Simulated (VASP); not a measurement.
Given:

```yaml
crystal:
  lattice:
    - [1.36983, -2.37262, 0.00000]
    - [1.36983, 2.37262, 0.00000]
    - [0.00000, 0.00000, 4.42753]
  atoms:
    - { symbol: Re, position: [0.33333, 0.66667, 0.25000] }
    - { symbol: Re, position: [0.66667, 0.33333, 0.75000] }
```

Level of theory: LDA (Ceperley-Alder, Perdew-Zunger), VASP's LDA PAW potentials (set 64) (plane waves; VASP). Settings: 480 eV cut-off, 18×18×10 Γ-centred mesh, first-order Methfessel-Paxton smearing of 0.10 eV, potentials Re.

Each row applies one change to this cell, which was relaxed at other settings and keeps the small stress of the first row; at a fixed cut-off the stress holds a Pulay part, so it need not integrate to ΔE exactly. Stress is in GPa, positive when the cell is compressed.

```csv
change,ΔE (meV/atom),σxx,σyy,σzz,"largest shear component, with its sign (GPa)",largest force (eV/Å)
none,0.0,0.10,0.10,-0.73,0.00,0.000
uniaxial strain of +0.5 % along z,1.0,-1.19,-1.19,-4.21,0.00,0.000
uniaxial strain of -0.5 % along z,0.5,1.43,1.43,2.86,0.00,0.000
uniaxial strain of +1.0 % along z,3.7,-2.38,-2.38,-7.67,0.00,0.000
uniaxial strain of -1.0 % along z,2.7,2.73,2.73,6.74,0.00,0.000
uniaxial strain of +1.5 % along z,?,?,?,?,?,?
uniaxial strain of -1.5 % along z,6.6,4.08,4.08,10.83,0.00,0.000
uniaxial strain of +2.0 % along z,13.5,-4.56,-4.56,-14.40,0.00,0.000
uniaxial strain of -2.0 % along z,12.5,5.55,5.55,14.95,0.00,0.000
uniaxial strain of +2.5 % along z,20.7,-5.57,-5.57,-17.60,0.00,0.000
uniaxial strain of -2.5 % along z,20.2,7.14,7.14,19.14,0.00,0.000
uniaxial strain of +3.0 % along z,29.3,-6.52,-6.52,-20.72,0.00,0.000
uniaxial strain of -3.0 % along z,?,?,?,?,?,?
```

### Question
Complete the blanks.

### Answer

- uniaxial strain of -3.0 % along z, ΔE (meV/atom): 29.9
- uniaxial strain of -3.0 % along z, σxx: 8.77
- uniaxial strain of -3.0 % along z, σyy: 8.77
- uniaxial strain of -3.0 % along z, σzz: 23.49
- uniaxial strain of -3.0 % along z, largest shear component, with its sign (GPa): 0.00
- uniaxial strain of -3.0 % along z, largest force (eV/Å): 0.000
- uniaxial strain of +1.5 % along z, ΔE (meV/atom): 7.8
- uniaxial strain of +1.5 % along z, σxx: -3.50
- uniaxial strain of +1.5 % along z, σyy: -3.50
- uniaxial strain of +1.5 % along z, σzz: -11.08
- uniaxial strain of +1.5 % along z, largest shear component, with its sign (GPa): 0.00
- uniaxial strain of +1.5 % along z, largest force (eV/Å): 0.000

Failed runs are left out, and for metals the shear rows, which the mesh's noise covers.

The compound is Re in the hcp structure.
